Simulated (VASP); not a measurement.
A convergence study with VASP on Rb (space group Im-3m): a few settings are varied, all else stays as given below, so the limit is that of these other settings.

```
Rb
1.0
   -2.83347     2.83347     2.83347
    2.83347    -2.83347     2.83347
    2.83347     2.83347    -2.83347
Rb
1
Direct
  0.00000   0.00000   0.00000
```

Calculation: LDA (Ceperley-Alder, Perdew-Zunger), VASP's LDA PAW potentials (set 64) (plane waves; VASP 6.6.1). The last row used: 300 eV cut-off, 8×8×8 Γ-centred mesh, Fermi-Dirac smearing of 0.10 eV, potentials Rb_sv.

```tsv
setting	pressure (GPa)	irreducible k-points
NBANDS = 5	-0.45	29
NBANDS = 6	-0.45	29
NBANDS = 7	-0.45	29
NBANDS = 8	-0.45	29
NBANDS = 9	-0.45	29
NBANDS = 11	-0.46	29
NBANDS = 15	-0.45	29
NBANDS = 21	-0.45	29
NBANDS = 37	-0.45	29
```

The pressure hardly depends on the number of bands here: the rows differ by no more than the last digit, which is noise.

VASP warned of too few bands at NBANDS = 5.

Left out are rungs that failed or repeat a setting and relaxations that didn't move; long series are thinned to 24 rows.

The structure is a typed Rb crystal (space group no. 229). The cell was not relaxed at this level.
